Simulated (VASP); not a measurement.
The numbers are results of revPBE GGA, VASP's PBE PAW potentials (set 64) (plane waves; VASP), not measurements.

The input files of a VASP run:

File KPOINTS:
```
K-points
0
Gamma
1 1 1
0 0 0
```

### INCAR
```
ALGO=All
EDIFF=1E-6
ENCUT=520
GGA=RE
ISMEAR=0
ISPIN=2
ISYM=0
LASPH=.TRUE.
LCHARG=.FALSE.
LMAXMIX=4
LORBIT=10
LREAL=.FALSE.
LWAVE=.FALSE.
MAGMOM=3
NELM=200
NUPDOWN=3
PREC=Normal
SIGMA=0.01
SYSTEM=Sb atom
```

### POSCAR
```
Sb atom
1
   12.0000000000     0.0000000000     0.0000000000
    0.0000000000    12.5000000000     0.0000000000
    0.0000000000     0.0000000000    13.0000000000
Sb
1
Direct
  0.0000000000   0.0000000000   0.0000000000
```

POTCAR, in this order: Sb (PBE.64 set). Program: vasp_gam. Read from the step before: WAVECAR.

The resulting files:

File OUTCAR:
```
 ion  position               nearest neighbor table
   1  0.000  0.000  0.000-
 Subroutine IBZKPT returns following result:
 Found      1 irreducible k-points:

 Following reciprocal coordinates:
            Coordinates               Weight
  0.000000  0.000000  0.000000      1.000000
   k-points           NKPTS =      1   k-points in BZ     NKDIM =      1   number of bands    NBANDS=      8
   number of dos      NEDOS =    301   number of ions     NIONS =      1
   total plane-waves  NPLWV = 392000
   dimension x,y,z NGX =    70 NGY =   70 NGZ =   80
   dimension x,y,z NGXF=   140 NGYF=  140 NGZF=  160
   ions per type =               1
   PREC   = normal    normal or accurate (medium, high low for compatibility)
   ISTART =      1    job   : 0-new  1-cont  2-samecut
   ICHARG =      0    charge: 1-file 2-atom 10-const
   ISPIN  =      2    spin polarized calculation?
   LNONCOLLINEAR =      F non collinear calculations
   LSORBIT =      F    spin-orbit coupling
   INIWAV =      1    electr: 0-lowe 1-rand  2-diag
   ENCUT  =  520.0 eV  38.22 Ry    6.18 a.u.  22.31 23.24 24.17*2*pi/ulx,y,z
   NELM   =    200;   NELMIN=  2; NELMDL=  0     # of ELM steps
   EDIFF  = 0.1E-05   stopping-criterion for ELM
   LREAL  =      F    real-space projection
...
```

File OSZICAR:
```
       N       E                     dE             d eps       ncg     rms           ort
SDA:   1    -0.151244360547E+01   -0.15124E+01    0.00000E+00     8   0.288E-02   0.000E+00
CGA:   2    -0.151341002783E+01   -0.96642E-03   -0.96822E-03     8   0.428E-03  -0.144E-04
CGA:   3    -0.151355483568E+01   -0.14481E-03   -0.14477E-03     8   0.912E-04   0.731E-06
CGA:   4    -0.151358601105E+01   -0.31175E-04   -0.30807E-04     8   0.181E-04   0.328E-05
CGA:   5    -0.151359344756E+01   -0.74365E-05   -0.73480E-05     8   0.525E-05   0.563E-06
CGA:   6    -0.151359576895E+01   -0.23214E-05   -0.24881E-05     8   0.156E-05  -0.806E-06
CGA:   7    -0.151359624119E+01   -0.47224E-06   -0.48983E-06     8   0.318E-06  -0.180E-06
   1 F= -.15135962E+01 E0= -.15135962E+01  d E =-.771202E-25  mag=     3.0000
```

**OUTCAR**
```
------------------------ aborting loop because EDIFF is reached ----------------------------------------
  FORCE on cell =-STRESS in cart. coord.  units (eV):
  Direction    XX          YY          ZZ          XY          YZ          ZX
  --------------------------------------------------------------------------------------
  Total        0.0004827      0.0003675     -0.0001910     -0.0000000     -0.0000000     -0.0000000
  in kB        0.0003966      0.0003020     -0.0001569     -0.0000000     -0.0000000     -0.0000000
  external PRESSURE =       0.0001806 kB  Pullay stress =       0.0000000 kB
  volume of cell :     1950.00
      direct lattice vectors                 reciprocal lattice vectors
    12.000000000  0.000000000  0.000000000     0.083333333  0.000000000  0.000000000
     0.000000000 12.500000000  0.000000000     0.000000000  0.080000000  0.000000000
     0.000000000  0.000000000 13.000000000     0.000000000  0.000000000  0.076923077
 POSITION                                       TOTAL-FORCE (eV/Angst)
 -----------------------------------------------------------------------------------
      0.00000      0.00000      0.00000         0.000000      0.000000      0.000000
 -----------------------------------------------------------------------------------
    total drift:                                0.000000      0.000000      0.000000
  FREE ENERGIE OF THE ION-ELECTRON SYSTEM (eV)
  ---------------------------------------------------
  free  energy   TOTEN  =        -1.5135962412 eV

  energy  without entropy=       -1.5135962412  energy(sigma->0) =       -1.51359624

 total charge

# of ion       s       p       d       tot
------------------------------------------
    1        1.238   1.075   0.000   2.314

 magnetization (x)

# of ion       s       p       d       tot
------------------------------------------
    1       -0.007   1.075  -0.000   1.068
```
(Selected blocks of OUTCAR.)

The atom is in its high-spin ground configuration, 5s² 5p³, with three unpaired p electrons.

The cell is a free atom in a box.
